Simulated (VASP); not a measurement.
Computed with revPBE GGA, VASP's PBE PAW potentials (set 64) (plane waves; VASP).

VASP ran on this input.

### INCAR
```
# general
SYSTEM   =  Ag2O
PREC     =  Accurate
ENCUT    =  520
LREAL    =  .FALSE.
LASPH    =  .TRUE.

# electronic loop
EDIFF    =  1E-7
NELM     =  100
ALGO     =  Normal
LMAXMIX  =  4

# smearing
ISMEAR   =  1
SIGMA    =  0.1

# functional
GGA      =  RE

# ions
ISIF     =  2

# output
LWAVE    =  .FALSE.
LCHARG   =  .FALSE.
```

**POSCAR**
```
Ag2O
4.9673580
  1.0000000362   0.0000000000   0.0000000000
  0.0000000000   1.0000000362   0.0000000000
  0.0000000000   0.0000000000   1.0000000362
Ag O
4 2
Cartesian
  0.7500000272   0.2500000091   0.7500000272
  0.2500000091   0.7500000272   0.7500000272
  0.7500000272   0.7500000272   0.2500000091
  0.2500000091   0.2500000091   0.2500000091
  0.0000000000   0.0000000000   0.0000000000
  0.5000000181   0.5000000181   0.5000000181
```

### KPOINTS
```
Regular mesh
0
gamma
6 6 6
0 0 0
```

POTCAR, in this order: Ag O (PBE.64 set). Program: vasp_std.

The run wrote:

OUTCAR:
```
 ion  position               nearest neighbor table
   1  0.750  0.250  0.750-   5 2.15   6 2.15   4 3.51   2 3.51   3 3.51   3 3.51   4 3.51   2 3.51
                             3 3.51   3 3.51   2 3.51   4 3.51   4 3.51   2 3.51
   2  0.250  0.750  0.750-   5 2.15   6 2.15   4 3.51   1 3.51   3 3.51   3 3.51   4 3.51   1 3.51
                             4 3.51   4 3.51   1 3.51   3 3.51   3 3.51   1 3.51
   3  0.750  0.750  0.250-   5 2.15   6 2.15   4 3.51   1 3.51   2 3.51   1 3.51   2 3.51   1 3.51
                             4 3.51   1 3.51   2 3.51   4 3.51   2 3.51   4 3.51
   4  0.250  0.250  0.250-   5 2.15   6 2.15   3 3.51   1 3.51   2 3.51   1 3.51   2 3.51   2 3.51
                             3 3.51   2 3.51   1 3.51   3 3.51   1 3.51   3 3.51
   5  0.000  0.000  0.000-   1 2.15   2 2.15   3 2.15   4 2.15
   6  0.500  0.500  0.500-   1 2.15   2 2.15   3 2.15   4 2.15
  LATTYP: Found a simple cubic cell.
 ALAT       =     4.9673581799
 Subroutine PRICEL returns:
 Original cell was already a primitive cell.
 Subroutine GETGRP returns: Found 48 space group operations
The static configuration has the point symmetry T_d .
 The point group associated with its full space group is O_h .
The dynamic configuration has the point symmetry T_d .
 Subroutine INISYM returns: Found 48 space group operations
 Subroutine IBZKPT returns following result:
 Found     20 irreducible k-points:

 Following reciprocal coordinates:
            Coordinates               Weight
  0.000000  0.000000  0.000000      1.000000
  0.166667  0.000000  0.000000      6.000000
  0.333333  0.000000  0.000000      6.000000
  0.500000  0.000000  0.000000      3.000000
  0.166667  0.166667  0.000000     12.000000
  0.333333  0.166667  0.000000     24.000000
  0.500000  0.166667  0.000000     12.000000
  0.333333  0.333333  0.000000     12.000000
  0.500000  0.333333  0.000000     12.000000
  0.500000  0.500000  0.000000      3.000000
  0.166667  0.166667  0.166667      8.000000
  0.333333  0.166667  0.166667     24.000000
  0.500000  0.166667  0.166667     12.000000
  0.333333  0.333333  0.166667     24.000000
  0.500000  0.333333  0.166667     24.000000
...
```

**OSZICAR**
```
       N       E                     dE             d eps       ncg     rms          rms(c)
DAV:   1     0.381384916469E+03    0.38138E+03   -0.28374E+04  1320   0.160E+03
DAV:   2     0.144266399210E+01   -0.37994E+03   -0.36881E+03  1485   0.352E+02
DAV:   3    -0.229622941538E+02   -0.24405E+02   -0.23990E+02  1528   0.840E+01
DAV:   4    -0.233593795926E+02   -0.39709E+00   -0.39613E+00  1417   0.115E+01
DAV:   5    -0.233638280132E+02   -0.44484E-02   -0.44468E-02  1505   0.120E+00    0.169E+01
DAV:   6    -0.197514556884E+02    0.36124E+01   -0.27157E+01  1659   0.346E+01    0.105E+01
DAV:   7    -0.192844046052E+02    0.46705E+00   -0.28754E+00  1555   0.131E+01    0.690E+00
DAV:   8    -0.193510117882E+02   -0.66607E-01   -0.13562E+00  1348   0.661E+00    0.306E+00
DAV:   9    -0.192691981230E+02    0.81814E-01   -0.26203E-01  1433   0.302E+00    0.568E-01
DAV:  10    -0.192687584018E+02    0.43972E-03   -0.14707E-02  1375   0.694E-01    0.254E-01
DAV:  11    -0.192685808220E+02    0.17758E-03   -0.12192E-03  1533   0.208E-01    0.865E-02
DAV:  12    -0.192686660172E+02   -0.85195E-04   -0.13826E-04  1359   0.643E-02    0.190E-02
DAV:  13    -0.192686683063E+02   -0.22891E-05   -0.79008E-06  1553   0.161E-02    0.857E-03
DAV:  14    -0.192686700354E+02   -0.17290E-05   -0.71614E-06  1423   0.155E-02    0.268E-03
DAV:  15    -0.192686700641E+02   -0.28713E-07   -0.21484E-07  1219   0.359E-03
   1 F= -.19268670E+02 E0= -.19268871E+02  d E =0.602836E-03
```

**OUTCAR**
```
------------------------ aborting loop because EDIFF is reached ----------------------------------------
  FORCE on cell =-STRESS in cart. coord.  units (eV):
  Direction    XX          YY          ZZ          XY          YZ          ZX
  --------------------------------------------------------------------------------------
  Total       -2.2880824     -2.2880824     -2.2880824      0.0000000      0.0000000      0.0000000
  in kB      -29.9092694    -29.9092694    -29.9092694      0.0000000      0.0000000      0.0000000
  external PRESSURE =     -29.9092694 kB  Pullay stress =       0.0000000 kB
  volume of cell :      122.57
      direct lattice vectors                 reciprocal lattice vectors
     4.967358180  0.000000000  0.000000000     0.201314253  0.000000000  0.000000000
     0.000000000  4.967358180  0.000000000     0.000000000  0.201314253  0.000000000
     0.000000000  0.000000000  4.967358180     0.000000000  0.000000000  0.201314253
  FREE ENERGIE OF THE ION-ELECTRON SYSTEM (eV)
  ---------------------------------------------------
  free  energy   TOTEN  =       -19.2686700641 eV

  energy  without entropy=      -19.2692728999  energy(sigma->0) =      -19.26887101
```
(Selected blocks of OUTCAR.)

The compound is Ag2O in the cuprite structure. This cell is one point of a volume scan, at 1.06 of the reference volume.
